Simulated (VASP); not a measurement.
Output of a VASP run:

**OSZICAR**
```
       N       E                     dE             d eps       ncg     rms          rms(c)
DAV:   1     0.148847702589E+03    0.14885E+03   -0.10131E+04  3120   0.160E+03
DAV:   2    -0.179523910228E+02   -0.16680E+03   -0.16129E+03  3380   0.430E+02
DAV:   3    -0.249727016488E+02   -0.70203E+01   -0.69395E+01  3225   0.926E+01
DAV:   4    -0.250612737423E+02   -0.88572E-01   -0.88291E-01  3620   0.102E+01
DAV:   5    -0.250621693563E+02   -0.89561E-03   -0.89558E-03  3431   0.958E-01    0.374E+01
DAV:   6    -0.208500523269E+02    0.42121E+01   -0.28802E+01  3978   0.742E+01    0.931E+00
DAV:   7    -0.201247596352E+02    0.72529E+00   -0.59293E+00  3607   0.332E+01    0.119E+01
DAV:   8    -0.200661910719E+02    0.58569E-01   -0.92018E-01  3301   0.151E+01    0.343E+00
DAV:   9    -0.200043551602E+02    0.61836E-01   -0.16637E-01  3513   0.649E+00    0.362E-01
DAV:  10    -0.200045246771E+02   -0.16952E-03   -0.79779E-03  3225   0.106E+00    0.217E-01
DAV:  11    -0.200044213073E+02    0.10337E-03   -0.26163E-04  3298   0.239E-01    0.495E-02
DAV:  12    -0.200044189504E+02    0.23569E-05   -0.30686E-05  3712   0.596E-02    0.171E-02
DAV:  13    -0.200044180442E+02    0.90623E-06   -0.21423E-06  3390   0.148E-02    0.643E-03
DAV:  14    -0.200044180111E+02    0.33037E-07   -0.31742E-07  3109   0.817E-03
   1 F= -.20004418E+02 E0= -.20004071E+02  d E =-.104067E-02
```

### OUTCAR
```
------------------------ aborting loop because EDIFF is reached ----------------------------------------
  FORCE on cell =-STRESS in cart. coord.  units (eV):
  Direction    XX          YY          ZZ          XY          YZ          ZX
  --------------------------------------------------------------------------------------
  Total        2.4026527      2.4026527      2.4026527      0.0000000      0.0000000      0.0000000
  in kB      242.9944420    242.9944420    242.9944420      0.0000000      0.0000000      0.0000000
  external PRESSURE =     242.9944420 kB  Pullay stress =       0.0000000 kB
  volume of cell :       15.84
      direct lattice vectors                 reciprocal lattice vectors
     0.000000000  1.993387584  1.993387584    -0.250829294  0.250829294  0.250829294
     1.993387584  0.000000000  1.993387584     0.250829294 -0.250829294  0.250829294
     1.993387584  1.993387584  0.000000000     0.250829294  0.250829294 -0.250829294
  FREE ENERGIE OF THE ION-ELECTRON SYSTEM (eV)
  ---------------------------------------------------
  free  energy   TOTEN  =       -20.0044180111 eV

  energy  without entropy=      -20.0033773386  energy(sigma->0) =      -20.00407112
```
(Selected blocks of OUTCAR.)

File POSCAR:
```
VN
1
    0.0000000000     1.9933875844     1.9933875844
    1.9933875844     0.0000000000     1.9933875844
    1.9933875844     1.9933875844     0.0000000000
V N
1 1
Direct
  0.0000000000   0.0000000000   0.0000000000
  0.5000000000   0.5000000000   0.5000000000
```

Task: Reconstruct the remaining input files.

Result: This is not unique; one that fits is the input of the run itself, AM05 GGA, plane waves, VASP's PBE PAW potentials (set 64).

### INCAR
```
ALGO = Normal
EDIFF = 1E-7
ENCUT = 520
GGA = AM
ISIF = 2
ISMEAR = 1
LASPH = .True.
LCHARG = .False.
LMAXMIX = 4
LREAL = .False.
LWAVE = .False.
NELM = 100
PREC = Accurate
SIGMA = 0.1
SYSTEM = VN
```

KPOINTS:
```
Regular mesh
0
Gamma
15 15 15
```

POTCAR, in this order: V_sv N (PBE.64 set). Program: vasp_std.

The compound is VN in the rock salt structure, which distorts at low temperature. This cell is one point of a volume scan, at 0.94 of the reference volume. The run is not spin-polarised, so no magnetic state was tried. VASP warned that the highest band is occupied, so more bands are needed.
